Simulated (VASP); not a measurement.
# TiW (P4/mmm) in VASP: further runs

TiW is run at these levels: PBEsol; tasks: single point, relaxation of volume and atoms at fixed shape.

All numbers are computed with VASP 6.6.1; they aren't measurements. Logs are shortened: lines on timing, memory, paths and dates and some standing lists are left out, and cuts for length are marked.

## (1) The cell of the first run

It takes space group P4/mmm (No. 123, tetragonal). The conventional cell has a = 2.829 Å, b = 2.829 Å, c = 4.001 Å, α = 90.00°, β = 90.00°, γ = 90.00°. Within 3.7 Å of W (site symmetry 4/mmm) lie 4 W at 2.83 Å and 8 Ti at 2.83 Å. Ti (site symmetry 4/mmm) has 8 W at 2.83 Å and 4 Ti at 2.83 Å within 3.7 Å.

## (2) Single point, PBEsol

Contents of INCAR:

```
PREC = Accurate
ENCUT = 500
EDIFF = 1E-6
ISMEAR = -1
SIGMA = 0.05
LREAL = False
LASPH = True
NELM = 120
ALGO = Normal
ISIF = 2
LWAVE = False
LCHARG = False
GGA = PS
NBANDS = 34
GGA_COMPAT = False
```

Contents of KPOINTS:

```
regular mesh
0
Gamma
  6 6 6
```

Contents of POSCAR:

```
TiW
1.0
    4.0008247048      0.0000000000      0.0000000000
    0.0000000000      4.0008247048      0.0000000000
    0.0000000000      0.0000000000      4.0008247048
W Ti
2 2
Direct
    0.0000000000      0.0000000000      0.0000000000
    0.0000000000      0.5000000000      0.5000000000
    0.5000000000      0.0000000000      0.5000000000
    0.5000000000      0.5000000000      0.0000000000
```

Potentials or basis: VASP PAW PBE potentials, release 64 (W_sv, Ti_sv).

Command:

```sh
$ cat potpaw_PBE.64/W_sv/POTCAR potpaw_PBE.64/Ti_sv/POTCAR > POTCAR
$ mpirun -np 1 vasp_std > vasp.out
```

OUTCAR:

```text
PREC = Accurate
   ENCUT = 500
   EDIFF = 1E-6
   ISMEAR = -1
   LREAL = False
   LASPH = True
   NELM = 120
   ISIF = 2
   GGA = PS

 ion  position               nearest neighbor table
   1  0.000  0.000  0.000-   2 2.83   3 2.83   4 2.83   2 2.83   3 2.83   2 2.83   4 2.83   2 2.83
                             3 2.83   4 2.83   3 2.83   4 2.83
   2  0.000  0.500  0.500-   1 2.83   3 2.83   4 2.83   1 2.83   4 2.83   1 2.83   3 2.83   1 2.83
                             3 2.83   4 2.83   4 2.83   3 2.83
   3  0.500  0.000  0.500-   1 2.83   2 2.83   4 2.83   1 2.83   4 2.83   2 2.83   4 2.83   4 2.83
                             1 2.83   2 2.83   1 2.83   2 2.83
   4  0.500  0.500  0.000-   1 2.83   2 2.83   3 2.83   2 2.83   3 2.83   1 2.83   3 2.83   3 2.83
                             1 2.83   2 2.83   2 2.83   1 2.83

  LATTYP: Found a simple cubic cell.
 ALAT       =     4.0008247048

  Lattice vectors:

 A1 = (   4.0008247048,   0.0000000000,   0.0000000000)
 A2 = (   0.0000000000,   4.0008247048,   0.0000000000)
 A3 = (   0.0000000000,   0.0000000000,   4.0008247048)

Analysis of symmetry for initial positions (statically):
=====================================================================
 Subroutine PRICEL returns following result:

  LATTYP: Found a simple tetragonal cell.
 ALAT       =     2.8290102791
 C/A-ratio  =     1.4142135624

  Lattice vectors:

 A1 = (   0.0000000000,   2.0004123524,  -2.0004123524)
 A2 = (   0.0000000000,   2.0004123524,   2.0004123524)
 A3 = (   4.0008247048,   0.0000000000,   0.0000000000)

   2 primitive cells build up your supercell.

 Routine SETGRP: Setting up the symmetry group for a
 simple cubic supercell.

 Subroutine GETGRP returns: Found 16 space group operations
 (whereof 16 operations were pure point group operations)
 out of a pool of 48 trial point group operations.

The static configuration has the point symmetry D_4h.

Analysis of symmetry for dynamics (positions and initial velocities):
=====================================================================
 Subroutine PRICEL returns following result:

  LATTYP: Found a simple tetragonal cell.
 ALAT       =     2.8290102791
 C/A-ratio  =     1.4142135624

  Lattice vectors:

 A1 = (   0.0000000000,   2.0004123524,  -2.0004123524)
 A2 = (   0.0000000000,   2.0004123524,   2.0004123524)
 A3 = (   4.0008247048,   0.0000000000,   0.0000000000)

   2 primitive cells build up your supercell.

 Routine SETGRP: Setting up the symmetry group for a
 simple cubic supercell.

 Subroutine GETGRP returns: Found 16 space group operations
 (whereof 16 operations were pure point group operations)
 out of a pool of 48 trial point group operations.

The dynamic configuration has the point symmetry D_4h.

 Subroutine INISYM returns: Found 16 space group operations
 (whereof 16 operations are pure point group operations),
 and found     2 'primitive' translations

----------------------------------------------------------------------------------------

                                     Primitive cell

  volume of cell :      32.0198

  direct lattice vectors                    reciprocal lattice vectors
     0.000000000  2.000412352 -2.000412352     0.000000000  0.249948467 -0.249948467
     0.000000000  2.000412352  2.000412352     0.000000000  0.249948467  0.249948467
     4.000824705  0.000000000  0.000000000     0.249948467  0.000000000  0.000000000

  length of vectors
     2.829010279  2.829010279  4.000824705     0.353480511  0.353480511  0.249948467

  position of ions in fractional coordinates (direct lattice)
     0.000000000  0.000000000  0.000000000
     0.500000000  0.500000000  0.500000000

  ion indices of the primitive-cell ions
   primitive index   ion index
                 1           1
                 2           3

----------------------------------------------------------------------------------------

 KPOINTS: regular mesh

Automatic generation of k-mesh.
 Grid dimensions read from file:
 generate k-points for:    6    6    6

 Generating k-lattice:

  Cartesian coordinates                     Fractional coordinates (reciprocal lattice)
     0.041658078  0.000000000  0.000000000     0.166666667  0.000000000  0.000000000
     0.000000000  0.041658078  0.000000000     0.000000000  0.166666667  0.000000000
     0.000000000  0.000000000  0.041658078     0.000000000  0.000000000  0.166666667

  Length of vectors
     0.041658078  0.041658078  0.041658078

  Shift w.r.t. Gamma in fractional coordinates (k-lattice)
     0.000000000  0.000000000  0.000000000

 Subroutine IBZKPT returns following result:
 ===========================================

 Found     40 irreducible k-points:

 Following reciprocal coordinates:
            Coordinates               Weight
  0.000000  0.000000  0.000000      1.000000
  0.166667  0.000000  0.000000      2.000000
  0.000000  0.166667  0.000000      4.000000
  0.333333  0.000000  0.000000      2.000000
  0.000000  0.333333  0.000000      4.000000
  0.500000  0.000000  0.000000      1.000000
[... 16 lines left out ...]
  0.166667  0.166667  0.166667      8.000000
  0.333333  0.166667  0.166667      8.000000
 [... further k-points ...]
   k-points           NKPTS =     40   k-points in BZ     NKDIM =     40   number of bands    NBANDS=     34
   number of dos      NEDOS =    301   number of ions     NIONS =      4
   total plane-waves  NPLWV =  27000
   dimension x,y,z NGX =    30 NGY =   30 NGZ =   30
   dimension x,y,z NGXF=    60 NGYF=   60 NGZF=   60
   ions per type =               2   2
   NGX,Y,Z   is equivalent  to a cutoff of  12.47, 12.47, 12.47 a.u.
   NGXF,Y,Z  is equivalent  to a cutoff of  24.93, 24.93, 24.93 a.u.
 SYSTEM =  unknown system
   PREC   = accura    normal or accurate (medium, high low for compatibility)
   ISTART =      0    job   : 0-new  1-cont  2-samecut
   ICHARG =      2    charge: 1-file 2-atom 10-const
   ISPIN  =      1    spin polarized calculation?
   LNONCOLLINEAR =      F non collinear calculations
   LSORBIT =      F    spin-orbit coupling
   LASPH  =      T    aspherical Exc in radial PAW
   ENCUT  =  500.0 eV  36.75 Ry    6.06 a.u.   7.29  7.29  7.29*2*pi/ulx,y,z
   NELM   =    120;   NELMIN=  2; NELMDL= -5     # of ELM steps
   EDIFF  = 0.1E-05   stopping-criterion for ELM
   LREAL  =      F    real-space projection
   EDIFFG = 0.1E-04   stopping-criterion for IOM
   NSW    =      0    number of steps for IOM
   IBRION =     -1    ionic relax: 0-MD 1-quasi-New 2-CG
   NFREE  =      0    steps in history (QN), initial steepest desc. (CG)
   ISIF   =      2    stress and relaxation
   ISYM   =      2    0-nonsym 1-usesym 2-fastsym
   POTIM  = 0.5000    time-step for ionic-motion
   TEBEG  =    0.0;   TEEND  =   0.0 temperature during run
   PSTRESS=    0.0 pullay stress
   NELECT =      52.0000    total number of electrons
   NUPDOWN=      -1.0000    fix difference up-down
   EMIN   =  10.00;   EMAX   =-10.00  energy-range for DOS
   EFERMI =   0.00;   METHOD = LEGACY
   ISMEAR =    -1;   SIGMA  =   0.05  broadening in eV -4-tet -1-fermi 0-gaus
   EFERMI_NEDOS =   21; number of points for ismear=-14 and -15
   IALGO  =     38    algorithm
   IMIX   =      4    mixing-type and parameters
     AMIX     =   0.40;   BMIX     =  1.00
     AMIX_MAG =   1.60;   BMIX_MAG =  1.00
  volume/ion in A,a.u.               =      16.01       108.04
  Fermi-wavevector in a.u.,A,eV,Ry     =   1.527307  2.886192 31.737869  2.332668
  Thomas-Fermi vector in A             =   2.635221
   LORBIT       =      0    0 simple, 1 ext, 2 COOP (PROOUT), +10 PAW based schemes
   GGA     = PS    functional components
   LHFCALC =     F    Hartree Fock is set to
   AEXX    =    0.0000 exact exchange contribution
   IVDW    =     0    specifies the selected vdW correction
   LEPSILON=     F    determine dielectric tensor
   LRPA    =     F    only Hartree local field effects (RPA)
 non-spin polarized calculation
  energy-cutoff  :      500.00
  volume of cell :       64.04
 maximum number of plane-waves:      1647
 NGX is ok and might be reduce to    30
   NGX = 15   NGY = 15   NGZ = 15

 number of electron      51.9999985 magnetization

 Free energy of the ion-electron system (eV)
  ---------------------------------------------------
  ext. energy  EPLUGINS =         0.00000000
  ---------------------------------------------------
  free energy    TOTEN  =       -43.21556250 eV

  energy without entropy =      -43.15850711  energy(sigma->0) =      -43.18703481

 E-fermi :   9.8347     XC(G=0): -12.8858

 val. band max:        9.8332531467   @ k =   0.3333   0.5000   0.3333
 cond. band min:       9.8463115030   @ k =   0.3333   0.1667   0.1667
 fundamental gap:      0.0130583563
 Fermi energy:         9.8346539857

 k-point     1 :       0.0000    0.0000    0.0000
  band No.  band energies     occupation
      1     -63.7200      2.00000
      2     -63.6406      2.00000
      3     -46.4863      2.00000
      4     -46.3715      2.00000
      5     -28.2227      2.00000
      6     -28.2227      2.00000
[... 26 lines left out ...]
     33      14.0238      0.00000
     34      14.3140      0.00000

 k-point     2 :       0.1667    0.0000    0.0000
  band No.  band energies     occupation
      1     -63.7199      2.00000
      2     -63.6406      2.00000
      3     -46.4867      2.00000
      4     -46.3714      2.00000
      5     -28.2195      2.00000
      6     -28.2195      2.00000
[... 26 lines left out ...]
     33      13.8965      0.00000
     34      14.1342      0.00000

 k-point     3 :       0.0000    0.1667    0.0000
  band No.  band energies     occupation
      1     -63.7147      2.00000
      2     -63.6459      2.00000
      3     -46.4786      2.00000
      4     -46.3793      2.00000
      5     -28.1857      2.00000
      6     -28.1844      2.00000
[... 26 lines left out ...]
     33      13.6957      0.00000
     34      14.0427      0.00000
[... 704 lines left out ...]
 k-point    23 :       0.1667    0.1667    0.1667
  band No.  band energies     occupation
      1     -63.7099      2.00000
      2     -63.6504      2.00000
      3     -46.4722      2.00000
      4     -46.3858      2.00000
      5     -28.2390      2.00000
      6     -28.0613      2.00000
[... 26 lines left out ...]
     33      12.7863      0.00000
     34      12.8361      0.00000

 k-point    24 :       0.3333    0.1667    0.1667
  band No.  band energies     occupation
      1     -63.7098      2.00000
      2     -63.6503      2.00000
      3     -46.4727      2.00000
      4     -46.3854      2.00000
      5     -28.2377      2.00000
      6     -28.0561      2.00000
[... 26 lines left out ...]
     33      12.1325      0.00000
     34      12.8848      0.00000

 [... further k-points ...]

------------------------ aborting loop because EDIFF is reached ----------------------------------------

  FORCE on cell =-STRESS in cart. coord.  units (eV):
  Direction    XX          YY          ZZ          XY          YZ          ZX
  --------------------------------------------------------------------------------------
  -------------------------------------------------------------------------------------
  Total        1.6664583     -0.8339486     -0.8339486      0.0000000      0.0000000      0.0000000
  in kB       41.6923576    -20.8641800    -20.8641800      0.0000000      0.0000000      0.0000000
  external PRESSURE =      -0.0120008 kB  Pullay stress =       0.0000000 kB

 VOLUME and BASIS-vectors are now :
 -----------------------------------------------------------------------------
  energy-cutoff  :      500.00
  volume of cell :       64.04
      direct lattice vectors                 reciprocal lattice vectors
     4.000824705  0.000000000  0.000000000     0.249948467  0.000000000  0.000000000
     0.000000000  4.000824705  0.000000000     0.000000000  0.249948467  0.000000000
     0.000000000  0.000000000  4.000824705     0.000000000  0.000000000  0.249948467

 POSITION                                       TOTAL-FORCE (eV/Angst)
 -----------------------------------------------------------------------------------
      0.00000      0.00000      0.00000        -0.000000      0.000000     -0.000000
      0.00000      2.00041      2.00041        -0.000000      0.000000     -0.000000
      2.00041      0.00000      2.00041         0.000000      0.000000      0.000000
      2.00041      2.00041      0.00000         0.000000      0.000000      0.000000
 -----------------------------------------------------------------------------------
    total drift:                                0.000000      0.000000     -0.000000

  FREE ENERGIE OF THE ION-ELECTRON SYSTEM (eV)
  ---------------------------------------------------
  free  energy   TOTEN  =       -43.2155625010 eV

  energy  without entropy=      -43.1585071141  energy(sigma->0) =      -43.18703481
```

Run time: 38 s. Hardware: 1 thread of Intel Xeon 6975P-C (Granite Rapids), shared host; peak memory 0.21 GiB.

Results:

| Quantity | Value |
| --- | --- |
| Free energy | -43.2156 eV |
| Pressure | 0.0 GPa |
| Band gap on the k mesh | zero (bands 26 and 27 overlap by 1.25 eV) |

Stress tensor (GPa, compression positive):
```
 4.17  0.00  0.00
 0.00 -2.09  0.00
 0.00  0.00 -2.09
```

Caveat: the PAW data sets were made with another functional, which shifts forces and pressure a little; spin-orbit coupling is left out, which moves the levels of the heavy elements.

## (3) Relaxation of volume and atoms at fixed shape, PBEsol

This run uses another cell than the first one, of 16.73 Å³/atom.

Contents of INCAR:

```
PREC = Accurate ; ENCUT = 500
EDIFF = 1E-7 ; ISMEAR = -1
SIGMA = 0.05 ; LREAL = False
LASPH = True ; NELM = 120
ALGO = Normal ; ISIF = 8
LWAVE = False ; LCHARG = False
GGA = PS ; IBRION = 2
NSW = 80 ; EDIFFG = -0.02
GGA_COMPAT = False ; NELMIN = 4
```

Contents of KPOINTS:

```
Automatic mesh
0
Gamma
  6 6 6
```

Contents of POSCAR:

```
TiW
1.0
    4.0600000000      0.0000000000      0.0000000000
    0.0000000000      4.0600000000      0.0000000000
    0.0000000000      0.0000000000      4.0600000000
W Ti
2 2
Direct
    0.0000000000      0.0000000000      0.0000000000
    0.0000000000      0.5000000000      0.5000000000
    0.5000000000      0.0000000000      0.5000000000
    0.5000000000      0.5000000000      0.0000000000
```

Potentials or basis: VASP PAW PBE potentials, release 64 (W_sv, Ti_sv).

Command:

```sh
$ cat potpaw_PBE.64/W_sv/POTCAR potpaw_PBE.64/Ti_sv/POTCAR > POTCAR
$ mpirun -np 1 vasp_std > vasp.out
```

Wall time 2.4 min (1 thread of Intel Xeon 6975P-C (Granite Rapids), shared host); peak memory 0.22 GiB.

It converged, with:

```yaml
Free_energy: -43.2172 eV
Relaxed_volume: 16.01 Å³/atom
Relaxed_cell: a = 4.001 Å, b = 4.001 Å, c = 4.001 Å, α = 90.00°, β = 90.00°, γ = 90.00°
Space_group_after_relaxing_to_0.1_Å: P4/mmm (No. 123)
Energy_gained_by_relaxing: 19.0 meV/atom
Ionic_steps: 4
Pressure_after_relaxing: 0.0 GPa
Band_gap_on_the_k_mesh: zero (bands 26 and 27 overlap by 1.25 eV)
```

Stress tensor (GPa, compression positive):
```
 4.14  0.00  0.00
 0.00 -2.11  0.00
 0.00  0.00 -2.11
```

The path:
| step | energy change (eV) | largest force (eV/Å) | pressure (GPa) | volume (Å³) |
| --- | --- | --- | --- | --- |
| 1 | 0.0000 | 0.0000 | -8.13 | 66.92 |
| 2 | 0.2058 | 0.0000 | 19.20 | 59.03 |
| 3 | -0.0758 | 0.0000 | -0.24 | 64.12 |
| 4 | -0.0758 | 0.0000 | -0.03 | 64.05 |

Final structure:
```yaml
crystal:
  lattice:
    - [4.00105, 0.00000, 0.00000]
    - [0.00000, 4.00105, 0.00000]
    - [0.00000, 0.00000, 4.00105]
  atoms:
    - { symbol: W, position: [0.00000, 0.00000, 0.00000] }
    - { symbol: W, position: [0.00000, 0.50000, 0.50000] }
    - { symbol: Ti, position: [0.50000, 0.00000, 0.50000] }
    - { symbol: Ti, position: [0.50000, 0.50000, 0.00000] }
```

Levels at points of the mesh, in eV from the Fermi level:
```tsv
k point	band 22	band 23	band 24	band 25	band 26	band 27	band 28	band 29	band 30	band 31
(0.00, 0.00, 0.00)	-3.34	-3.34	0.21	0.21	0.40	2.63	2.66	3.18	3.18	3.18
(0.50, 0.00, 0.00)	-1.99	-1.84	-0.85	-0.52	-0.52	0.07	1.04	1.62	1.76	1.76
(0.00, 0.50, 0.00)	-1.86	-1.37	-1.37	-1.35	-1.35	0.36	0.36	1.94	1.94	1.95
(0.50, 0.50, 0.00)	-1.37	-1.35	-1.35	-1.33	-1.33	-0.59	-0.59	0.97	0.97	1.67
(0.00, 0.50, 0.50)	-2.06	-1.75	-1.75	-0.51	-0.51	-0.28	-0.28	0.94	0.94	1.66
(0.50, 0.50, 0.50)	-0.47	-0.20	-0.20	0.18	0.18	0.55	0.55	0.75	0.75	0.77
```

Caveat: the PAW data sets were made with another functional, which shifts forces and pressure a little; spin-orbit coupling is left out, which moves the levels of the heavy elements.
